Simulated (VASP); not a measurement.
# Pd4S (P6/mmm) in VASP: relaxation of cell and atoms with PBE

Aim: the relaxation of cell and atoms of Pd4S with PBE.

Everything below comes from runs of VASP 6.6.1. Logs are shortened: lines on timing, memory, paths and dates and some standing lists are left out, and cuts for length are marked.

## Step 1: The cell of the first run

The structure is hexagonal, space group P6/mmm (No. 191). Conventional cell: a = 4.413 Å, b = 4.413 Å, c = 7.064 Å, α = 90.00°, β = 90.00°, γ = 120.00°. Within 2.9 Å of Pd (site symmetry 6mm) lie 1 S at 2.17 Å and 1 Pd at 2.72 Å. Pd (site symmetry -6m2) has 9 Pd at 2.55 to 3.35 Å and 3 S at 2.55 Å within 3.4 Å. Within 2.9 Å of S (site symmetry 6/mmm) lie 8 Pd at 2.17 to 2.55 Å.

The cell was generated, and may not be a known phase.

## Step 2: Relaxation of cell and atoms, PBE

INCAR reads:

```
PREC = Accurate ; ENCUT = 500
EDIFF = 1E-7 ; ISMEAR = 0
SIGMA = 0.1 ; LREAL = False
LASPH = True ; NELM = 120
ALGO = Normal ; ISIF = 3
LWAVE = False ; LCHARG = False
GGA = PE ; IBRION = 2
NSW = 100 ; EDIFFG = -0.01
GGA_COMPAT = False ; NELMIN = 4
```

KPOINTS reads:

```
regular mesh
0
Gamma
  12 12 6
```

POSCAR reads:

```
Pd4S
1.0
    4.4131095479      0.0000000000      0.0000000000
   -2.2065547740      3.8218649782      0.0000000000
    0.0000000000      0.0000000000      7.0636104404
Pd S
4 1
Direct
    0.0000000000      0.0000000000      0.6922624689
    0.0000000000      0.0000000000      0.3077375311
    0.3333333333      0.6666666667      0.0000000000
    0.6666666667      0.3333333333      0.0000000000
    0.0000000000      0.0000000000      0.0000000000
```

Potentials or basis: VASP PAW PBE potentials, release 64 (Pd, S).

On the command line:

```bash
$ cat potpaw_PBE.64/Pd/POTCAR potpaw_PBE.64/S/POTCAR > POTCAR
$ mpirun -np 1 vasp_std > vasp.out
```

OUTCAR:

```text
PREC = Accurate
   ENCUT = 500
   EDIFF = 1E-7
   ISMEAR = 0
   LREAL = False
   LASPH = True
   NELM = 120
   ISIF = 3
   GGA = PE
   IBRION = 2
   NSW = 100
   EDIFFG = -0.01
   NELMIN = 4

 ion  position               nearest neighbor table
   1  0.000  0.000  0.692-   5 2.17   2 2.72   4 3.35   3 3.35   4 3.35   3 3.35   4 3.35   3 3.35

   2  0.000  0.000  0.308-   5 2.17   1 2.72   4 3.35   3 3.35   4 3.35   3 3.35   4 3.35   3 3.35

   3  0.333  0.667  0.000-   4 2.55   5 2.55   4 2.55   5 2.55   5 2.55   4 2.55   1 3.35   2 3.35
                             1 3.35   2 3.35   1 3.35   2 3.35
   4  0.667  0.333  0.000-   3 2.55   5 2.55   3 2.55   5 2.55   5 2.55   3 2.55   1 3.35   2 3.35
                             2 3.35   1 3.35   2 3.35   1 3.35
   5  0.000  0.000  0.000-   1 2.17   2 2.17   3 2.55   4 2.55   4 2.55   3 2.55   4 2.55   3 2.55

  LATTYP: Found a hexagonal cell.
 ALAT       =     4.4131095479
 C/A-ratio  =     1.6005971218

  Lattice vectors:

 A1 = (   4.4131095479,   0.0000000000,   0.0000000000)
 A2 = (  -2.2065547740,   3.8218649782,   0.0000000000)
 A3 = (   0.0000000000,   0.0000000000,   7.0636104404)

Analysis of symmetry for initial positions (statically):
=====================================================================
 Subroutine PRICEL returns:
 Original cell was already a primitive cell.

 Routine SETGRP: Setting up the symmetry group for a
 hexagonal supercell.

 Subroutine GETGRP returns: Found 24 space group operations
 (whereof 24 operations were pure point group operations)
 out of a pool of 24 trial point group operations.

The static configuration has the point symmetry D_6h.

Analysis of symmetry for dynamics (positions and initial velocities):
=====================================================================
 Subroutine PRICEL returns:
 Original cell was already a primitive cell.

 Routine SETGRP: Setting up the symmetry group for a
 hexagonal supercell.

 Subroutine GETGRP returns: Found 24 space group operations
 (whereof 24 operations were pure point group operations)
 out of a pool of 24 trial point group operations.

The dynamic configuration has the point symmetry D_6h.

 Subroutine INISYM returns: Found 24 space group operations
 (whereof 24 operations are pure point group operations),
 and found     1 'primitive' translations

----------------------------------------------------------------------------------------

                                     Primitive cell

  volume of cell :     119.1370

  direct lattice vectors                    reciprocal lattice vectors
     4.413109548  0.000000000  0.000000000     0.226597593  0.130826181  0.000000000
    -2.206554774  3.821864978  0.000000000     0.000000000  0.261652362  0.000000000
     0.000000000  0.000000000  7.063610440     0.000000000  0.000000000  0.141570661

  length of vectors
     4.413109548  4.413109548  7.063610440     0.261652362  0.261652362  0.141570661

  position of ions in fractional coordinates (direct lattice)
     0.000000000  0.000000000  0.692262469
     0.000000000  0.000000000  0.307737531
     0.333333333  0.666666667  0.000000000
     0.666666667  0.333333333  0.000000000
     0.000000000  0.000000000  0.000000000

  ion indices of the primitive-cell ions
   primitive index   ion index
                 1           1
                 2           2
                 3           3
                 4           4
                 5           5

----------------------------------------------------------------------------------------

 KPOINTS: regular mesh

Automatic generation of k-mesh.
 Grid dimensions read from file:
 generate k-points for:   12   12    6

 Generating k-lattice:

  Cartesian coordinates                     Fractional coordinates (reciprocal lattice)
     0.018883133  0.010902182  0.000000000     0.083333333  0.000000000  0.000000000
     0.000000000  0.021804364  0.000000000     0.000000000  0.083333333  0.000000000
     0.000000000  0.000000000  0.023595110     0.000000000  0.000000000  0.166666667

  Length of vectors
     0.021804364  0.021804364  0.023595110

  Shift w.r.t. Gamma in fractional coordinates (k-lattice)
     0.000000000  0.000000000  0.000000000

 Subroutine IBZKPT returns following result:
 ===========================================

 Found     76 irreducible k-points:

 Following reciprocal coordinates:
            Coordinates               Weight
  0.000000  0.000000  0.000000      1.000000
  0.083333  0.000000  0.000000      6.000000
  0.166667  0.000000  0.000000      6.000000
  0.250000 -0.000000  0.000000      6.000000
  0.333333  0.000000  0.000000      6.000000
  0.416667 -0.000000  0.000000      6.000000
[... 16 lines left out ...]
  0.250000 -0.000000  0.166667     12.000000
  0.333333  0.000000  0.166667     12.000000
 [... further k-points ...]
   k-points           NKPTS =     76   k-points in BZ     NKDIM =     76   number of bands    NBANDS=     27
   number of dos      NEDOS =    301   number of ions     NIONS =      5
   total plane-waves  NPLWV =  55296
   dimension x,y,z NGX =    32 NGY =   32 NGZ =   54
   dimension x,y,z NGXF=    64 NGYF=   64 NGZF=  108
   ions per type =               4   1
   NGX,Y,Z   is equivalent  to a cutoff of  12.05, 12.05, 12.71 a.u.
   NGXF,Y,Z  is equivalent  to a cutoff of  24.11, 24.11, 25.42 a.u.
 SYSTEM =  unknown system
   PREC   = accura    normal or accurate (medium, high low for compatibility)
   ISTART =      0    job   : 0-new  1-cont  2-samecut
   ICHARG =      2    charge: 1-file 2-atom 10-const
   ISPIN  =      1    spin polarized calculation?
   LNONCOLLINEAR =      F non collinear calculations
   LSORBIT =      F    spin-orbit coupling
   LASPH  =      T    aspherical Exc in radial PAW
   ENCUT  =  500.0 eV  36.75 Ry    6.06 a.u.   8.05  8.05 12.88*2*pi/ulx,y,z
   NELM   =    120;   NELMIN=  4; NELMDL= -5     # of ELM steps
   EDIFF  = 0.1E-06   stopping-criterion for ELM
   LREAL  =      F    real-space projection
   EDIFFG = -.1E-01   stopping-criterion for IOM
   NSW    =    100    number of steps for IOM
   IBRION =      2    ionic relax: 0-MD 1-quasi-New 2-CG
   NFREE  =      1    steps in history (QN), initial steepest desc. (CG)
   ISIF   =      3    stress and relaxation
   ISYM   =      2    0-nonsym 1-usesym 2-fastsym
   POTIM  = 0.5000    time-step for ionic-motion
   TEBEG  =    0.0;   TEEND  =   0.0 temperature during run
   PSTRESS=    0.0 pullay stress
   NELECT =      46.0000    total number of electrons
   NUPDOWN=      -1.0000    fix difference up-down
   EMIN   =  10.00;   EMAX   =-10.00  energy-range for DOS
   EFERMI =   0.00;   METHOD = LEGACY
   ISMEAR =     0;   SIGMA  =   0.10  broadening in eV -4-tet -1-fermi 0-gaus
   EFERMI_NEDOS =   21; number of points for ismear=-14 and -15
   IALGO  =     38    algorithm
   IMIX   =      4    mixing-type and parameters
     AMIX     =   0.40;   BMIX     =  1.00
     AMIX_MAG =   1.60;   BMIX_MAG =  1.00
  volume/ion in A,a.u.               =      23.83       160.80
  Fermi-wavevector in a.u.,A,eV,Ry     =   1.192098  2.252738 19.335197  1.421097
  Thomas-Fermi vector in A             =   2.328144
   LORBIT       =      0    0 simple, 1 ext, 2 COOP (PROOUT), +10 PAW based schemes
   GGA     = PE    functional components
   LHFCALC =     F    Hartree Fock is set to
   AEXX    =    0.0000 exact exchange contribution
   IVDW    =     0    specifies the selected vdW correction
   LEPSILON=     F    determine dielectric tensor
   LRPA    =     F    only Hartree local field effects (RPA)
 conjugate gradient relaxation of ions
 non-spin polarized calculation
 Gauss-broadening in eV      SIGMA  =   0.10
  energy-cutoff  :      500.00
  volume of cell :      119.14
 maximum number of plane-waves:      3058
   NGX = 17   NGY = 17   NGZ = 25

--------------------------------------- Ionic step        1  -------------------------------------------

 number of electron      45.9999997 magnetization

 Free energy of the ion-electron system (eV)
  ---------------------------------------------------
  ext. energy  EPLUGINS =         0.00000000
  ---------------------------------------------------
  free energy    TOTEN  =       -21.75597850 eV

  energy without entropy =      -21.73275366  energy(sigma->0) =      -21.74436608

 E-fermi :   4.1734     XC(G=0):  -9.6040

 val. band max:        4.1689561794   @ k =   0.3333   0.3333   0.5000
 cond. band min:       4.1795295293   @ k =   0.3333   0.2500   0.5000
 fundamental gap:      0.0105733498
 Fermi energy:         4.1733827832

 k-point     1 :       0.0000    0.0000    0.0000
  band No.  band energies     occupation
      1     -10.8240      2.00000
      2      -2.3980      2.00000
      3      -2.3980      2.00000
      4      -1.9867      2.00000
      5       0.6461      2.00000
      6       1.1692      2.00000
[... 709 lines left out ...]
     26       7.0236      0.00000
     27       7.4974      0.00000

 [... further k-points ...]

------------------------ aborting loop because EDIFF is reached ----------------------------------------

  FORCE on cell =-STRESS in cart. coord.  units (eV):
  Direction    XX          YY          ZZ          XY          YZ          ZX
  --------------------------------------------------------------------------------------
  -------------------------------------------------------------------------------------
  Total       -0.2196087     -0.2196087      0.1547499      0.0000000     -0.0000000      0.0000000
  in kB       -2.9533386     -2.9533386      2.0811061      0.0000000     -0.0000000      0.0000000
  external PRESSURE =      -1.2751903 kB  Pullay stress =       0.0000000 kB
[... 219 lines left out ...]
  energy  without entropy=      -21.7334377034  energy(sigma->0) =      -21.74511160

--------------------------------------- Ionic step        7  -------------------------------------------

 number of electron      45.9999995 magnetization

 Free energy of the ion-electron system (eV)
  ---------------------------------------------------
  ext. energy  EPLUGINS =         0.00000000
  ---------------------------------------------------
  free energy    TOTEN  =       -21.75679592 eV

  energy without entropy =      -21.73335070  energy(sigma->0) =      -21.74507331

 E-fermi :   4.1975     XC(G=0):  -9.6223

 val. band max:        4.1970771189   @ k =   0.2500   0.2500   0.5000
 cond. band min:       4.2035568983   @ k =   0.2500  -0.0000   0.3333
 fundamental gap:      0.0064797795
 Fermi energy:         4.1974552882

 k-point     1 :       0.0000    0.0000    0.0000
  band No.  band energies     occupation
      1     -10.7965      2.00000
      2      -2.3808      2.00000
      3      -2.3808      2.00000
      4      -1.9347      2.00000
      5       0.6741      2.00000
      6       1.1847      2.00000
[... 709 lines left out ...]
     26       7.0574      0.00000
     27       7.5293      0.00000

 [... further k-points ...]

------------------------ aborting loop because EDIFF is reached ----------------------------------------

  FORCE on cell =-STRESS in cart. coord.  units (eV):
  Direction    XX          YY          ZZ          XY          YZ          ZX
  --------------------------------------------------------------------------------------
  -------------------------------------------------------------------------------------
  Total       -0.0209339     -0.0209339     -0.0251879      0.0000000      0.0000000     -0.0000000
  in kB       -0.2824365     -0.2824365     -0.3398314      0.0000000      0.0000000     -0.0000000
  external PRESSURE =      -0.3015682 kB  Pullay stress =       0.0000000 kB
[... 20 lines left out ...]
  FREE ENERGIE OF THE ION-ELECTRON SYSTEM (eV)
  ---------------------------------------------------
  free  energy   TOTEN  =       -21.7567959193 eV

  energy  without entropy=      -21.7333507044  energy(sigma->0) =      -21.74507331

 reached required accuracy - stopping structural energy minimisation
```

Run time: 22 min. Hardware: 1 thread of Oxide Virtual Turin-like, shared host; peak memory 0.33 GiB.

What came out:

```yaml
Free_energy: -21.7568 eV
Relaxed_volume: 23.75 Å³/atom
Relaxed_cell: a = 4.407 Å, b = 4.407 Å, c = 7.062 Å, α = 90.00°, β = 90.00°, γ = 120.00°
Space_group_after_relaxing_to_0.1_Å: P6/mmm (No. 191)
Energy_gained_by_relaxing: 0.2 meV/atom
Ionic_steps: 7
Pressure_after_relaxing: 0.0 GPa
Largest_force_after_relaxing: 0.008 eV/Å
Band_gap_on_the_k_mesh: zero (bands 23 and 24 overlap by 0.38 eV)
```

Forces in eV/Å, atoms in the order of the input:
```
Pd   0.000  0.000  0.008
Pd   0.000  0.000 -0.008
Pd   0.000  0.000  0.000
Pd   0.000  0.000  0.000
S    0.000  0.000  0.000
```

The path:
```tsv
step	energy change (eV)	largest force (eV/Å)	pressure (GPa)	volume (Å³)
1	0.0000	0.0756	-0.13	119.14
2	-0.0006	0.0109	-0.01	118.81
3	-0.0007	0.0237	-0.03	118.88
4	-0.0008	0.0192	0.00	118.78
5	-0.0008	0.0144	0.04	118.68
6	-0.0008	0.0132	0.05	118.66
7	-0.0008	0.0085	-0.03	118.75
```

Final structure:
```
Pd S
1.0
     4.40655    0.00000    0.00000
    -2.20328    3.81619    0.00000
     0.00000    0.00000    7.06172
Pd S
4 1
Direct
  0.00000 0.00000 0.69121
  0.00000 0.00000 0.30879
  0.33333 0.66667 0.00000
  0.66667 0.33333 0.00000
  0.00000 0.00000 0.00000
```

Levels at points of the mesh, in eV from the Fermi level:
| k point | band 20 | band 21 | band 22 | band 23 | band 24 | band 25 | band 26 | band 27 |
| --- | --- | --- | --- | --- | --- | --- | --- | --- |
| (0.00, 0.00, 0.00) | -1.04 | -0.95 | -0.69 | -0.69 | 1.45 | 1.86 | 1.86 | 5.23 |
| (0.50, 0.00, 0.00) | -1.02 | -1.00 | -0.85 | -0.63 | 0.42 | 0.56 | 3.07 | 3.45 |
| (0.00, 0.00, 0.50) | -1.02 | -1.02 | -0.95 | -0.17 | 0.96 | 2.02 | 2.02 | 4.49 |
| (0.50, 0.00, 0.50) | -0.72 | -0.68 | -0.37 | -0.36 | 0.05 | 1.11 | 1.52 | 3.30 |
